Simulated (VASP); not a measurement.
All values below come from PBEsol GGA, VASP's PBE PAW potentials (set 64) (plane waves; VASP).

VASP ran on this input.

INCAR:
```
ALGO = Normal
NELM = 100
LASPH = .True.   ! aspherical one-centre terms
PREC = Accurate
LREAL = .False.   ! projection in real space or not
NSW = 40   ! most ionic steps
LWAVE = .False.
LCHARG = .False.
GGA = PS   ! PBEsol
SYSTEM = MgSe
EDIFF = 1E-6   ! SCF stop (eV)
ISMEAR = 0   ! Gaussian
PSTRESS = 50   ! kbar
LMAXMIX = 4   ! l cut-off of mixed one-centre charges
IBRION = 2
EDIFFG = -0.02   ! ionic stop
SIGMA = 0.05   ! width (eV)
ISIF = 3   ! ions, shape and volume
ENCUT = 500   ! plane-wave cut-off (eV)
```

POSCAR:
```
MgSe
1.0
  4.2193985973   0.0000000000   0.0000000000
 -2.1096992987   3.6541065153   0.0000000000
  0.0000000000   0.0000000000   6.7854562481
Mg Se
2 2
Cart
 -0.0000021097   2.4360722282   6.7696662437
  2.1097014083   1.2180342871   3.3769381197
 -0.0000021097   2.4360722282   2.5603360974
  2.1097014083   1.2180342871   5.9530642214
```

### KPOINTS
```
Automatic mesh
0
Gamma
6 6 4
0 0 0
```

POTCAR, in this order: Mg Se (PBE.64 set). Program: vasp_std.

Output of the run:

### OSZICAR
```
       N       E                     dE             d eps       ncg     rms          rms(c)
DAV:   1     0.673673087777E+02    0.67367E+02   -0.58102E+03   504   0.103E+03
DAV:   2    -0.109457030408E+02   -0.78313E+02   -0.71574E+02   780   0.154E+02
DAV:   3    -0.166733622884E+02   -0.57277E+01   -0.56967E+01   632   0.488E+01
DAV:   4    -0.167464864692E+02   -0.73124E-01   -0.73097E-01   604   0.656E+00
DAV:   5    -0.167473204802E+02   -0.83401E-03   -0.83395E-03   648   0.719E-01    0.414E+00
DAV:   6    -0.161140015641E+02    0.63332E+00   -0.11033E+00   528   0.514E+00    0.255E+00
DAV:   7    -0.160302218235E+02    0.83780E-01   -0.37865E-01   592   0.307E+00    0.126E+00
DAV:   8    -0.160334873099E+02   -0.32655E-02   -0.11716E-02   536   0.780E-01    0.221E-01
DAV:   9    -0.160334550311E+02    0.32279E-04   -0.17078E-04   644   0.998E-02    0.147E-01
DAV:  10    -0.160337534418E+02   -0.29841E-03   -0.79580E-04   532   0.163E-01    0.634E-02
DAV:  11    -0.160337263024E+02    0.27139E-04   -0.73852E-05   624   0.448E-02    0.190E-02
DAV:  12    -0.160337277140E+02   -0.14116E-05   -0.12566E-05   540   0.198E-02    0.693E-03
DAV:  13    -0.160337276951E+02    0.18837E-07   -0.33678E-07   420   0.381E-03
   1 F= -.12768825E+02 E0= -.12768825E+02  d E =-.127688E+02
       N       E                     dE             d eps       ncg     rms          rms(c)
DAV:   1    -0.165703310875E+02   -0.53660E+00   -0.13922E+01   564   0.240E+01    0.510E+00
DAV:   2    -0.159014193694E+02    0.66891E+00   -0.11417E+00   528   0.602E+00    0.172E+00
DAV:   3    -0.157890684583E+02    0.11235E+00   -0.47214E-01   544   0.363E+00    0.125E+00
DAV:   4    -0.157887778936E+02    0.29056E-03   -0.48105E-03   588   0.501E-01    0.109E+00
DAV:   5    -0.157869925502E+02    0.17853E-02   -0.67481E-03   564   0.570E-01    0.169E-01
DAV:   6    -0.157865597706E+02    0.43278E-03   -0.11070E-03   560   0.188E-01    0.757E-02
DAV:   7    -0.157865576757E+02    0.20949E-05   -0.61052E-05   552   0.479E-02    0.127E-02
DAV:   8    -0.157865583394E+02   -0.66368E-06   -0.45941E-06   604   0.126E-02
   2 F= -.12891848E+02 E0= -.12891848E+02  d E =-.123023E+00
       N       E                     dE             d eps       ncg     rms          rms(c)
DAV:   1    -0.159654625968E+02   -0.17890E+00   -0.10004E+00   564   0.611E+00    0.124E+00
DAV:   2    -0.159150191011E+02    0.50443E-01   -0.95298E-02   520   0.172E+00    0.440E-01
DAV:   3    -0.159071127456E+02    0.79064E-02   -0.33204E-02   528   0.961E-01    0.245E-01
DAV:   4    -0.159070626342E+02    0.50111E-04   -0.31397E-04   576   0.130E-01    0.214E-01
DAV:   5    -0.159069145179E+02    0.14812E-03   -0.28387E-04   560   0.124E-01    0.168E-02
DAV:   6    -0.159069055066E+02    0.90113E-05   -0.22511E-05   548   0.273E-02    0.951E-03
DAV:   7    -0.159069047033E+02    0.80331E-06   -0.50625E-06   528   0.125E-02
   3 F= -.12914704E+02 E0= -.12914704E+02  d E =-.145879E+00
```

**OUTCAR**
```
------------------------ aborting loop because EDIFF is reached ----------------------------------------
  FORCE on cell =-STRESS in cart. coord.  units (eV):
  Direction    XX          YY          ZZ          XY          YZ          ZX
  --------------------------------------------------------------------------------------
  Total        3.0300249      3.0300251      2.9464504     -0.0000000     -0.0000000      0.0000000
  in kB       50.6320480     50.6320519     49.2355098     -0.0000000     -0.0000000      0.0000000
  external PRESSURE =       0.1665366 kB  Pullay stress =      50.0000000 kB
  volume of cell :       95.88
      direct lattice vectors                 reciprocal lattice vectors
     4.098655422 -0.000000000  0.000000000     0.243982452  0.140863329  0.000000000
    -2.049327711  3.549539854  0.000000000     0.000000000  0.281726658  0.000000000
    -0.000000000 -0.000000000  6.590491668    -0.000000000 -0.000000000  0.151733748
 POSITION                                       TOTAL-FORCE (eV/Angst)
 -----------------------------------------------------------------------------------
     -0.00000      2.36636      6.57512        -0.000000     -0.000000     -0.015123
      2.04933      1.18318      3.27987        -0.000000     -0.000000     -0.015123
     -0.00000      2.36636      2.48681        -0.000000      0.000000      0.015123
      2.04933      1.18318      5.78205         0.000000     -0.000000      0.015123
 -----------------------------------------------------------------------------------
    total drift:                               -0.000729      0.000421     -0.000431
  FREE ENERGIE OF THE ION-ELECTRON SYSTEM (eV)
  ---------------------------------------------------
  free  energy   TOTEN  =       -15.9069047033 eV

  energy  without entropy=      -15.9069047033  energy(sigma->0) =      -15.90690470
  enthalpy is  TOTEN    =       -12.9147041259 eV   P V=        2.9922005774

 reached required accuracy - stopping structural energy minimisation
```
(Selected blocks of OUTCAR.)

CONTCAR:
```
MgSe
   1.00000000000000
     4.0986554222794753   -0.0000000000000046    0.0000000000000000
    -2.0493277111883108    3.5495398543763388    0.0000000000000000
    -0.0000000000000000   -0.0000000000000000    6.5904916683794328
  Mg              Se
     2     2
Direct
     0.3333330000000032    0.6666669999999968    0.9976676020586033
     0.6666669999999968    0.3333330000000032    0.4976676020586033
     0.3333330000000032    0.6666669999999968    0.3773323979413967
     0.6666669999999968    0.3333330000000032    0.8773323979413967
```

File OUTCAR:
```
 val. band max:        1.2417857472   @ k =   0.0000   0.0000   0.0000

 cond. band min:       4.1488323612   @ k =   0.0000   0.0000   0.0000


 Fermi energy:         1.4977663750

 k-point     1 :       0.0000    0.0000    0.0000
  band No.  band energies     occupation
      1     -10.8025      2.00000
      2     -10.0710      2.00000
      3      -2.4248      2.00000
      4       0.6416      2.00000
      5       0.6416      2.00000
      6       1.1395      2.00000
      7       1.1395      2.00000
      8       1.2418      2.00000
      9       4.1488      0.00000
     10       5.2921      0.00000
     11       8.1074      0.00000
     12       8.1074      0.00000

 k-point     2 :       0.1667   -0.0000    0.0000
  band No.  band energies     occupation
      1     -10.6667      2.00000
      2     -10.0034      2.00000
      3      -2.1979      2.00000
      4      -0.2875      2.00000
      5       0.1608      2.00000
      6       0.3888      2.00000
      7       1.0545      2.00000
      8       1.1052      2.00000
      9       5.2438      0.00000
     10       6.1275      0.00000
     11       7.6291      0.00000
     12       8.1273      0.00000

 k-point     3 :       0.3333   -0.0000    0.0000
  band No.  band energies     occupation
      1     -10.3429      2.00000
      2      -9.8884      2.00000
      3      -1.7429      2.00000
      4      -1.4503      2.00000
      5      -1.0436      2.00000
      6      -0.0004      2.00000
      7       0.6284      2.00000
      8       0.8431      2.00000
      9       5.6151      0.00000
     10       6.1523      0.00000
     11       6.7626      0.00000
     12       8.3576      0.00000

 k-point     4 :       0.5000   -0.0000    0.0000
  band No.  band energies     occupation
      1     -10.1195      2.00000
      2      -9.8739      2.00000
      3      -2.1756      2.00000
      4      -1.5676      2.00000
      5      -0.9535      2.00000
      6      -0.1631      2.00000
...
```

Energy and stress use the plane-wave basis of the starting cell.

The structure was generated: MgSe was put into the wurtzite type (P6_3mc), which need not be its known phase. This run relaxes it under an external pressure of 5 GPa. Symmetry was kept, so distortions that lower it aren't found.
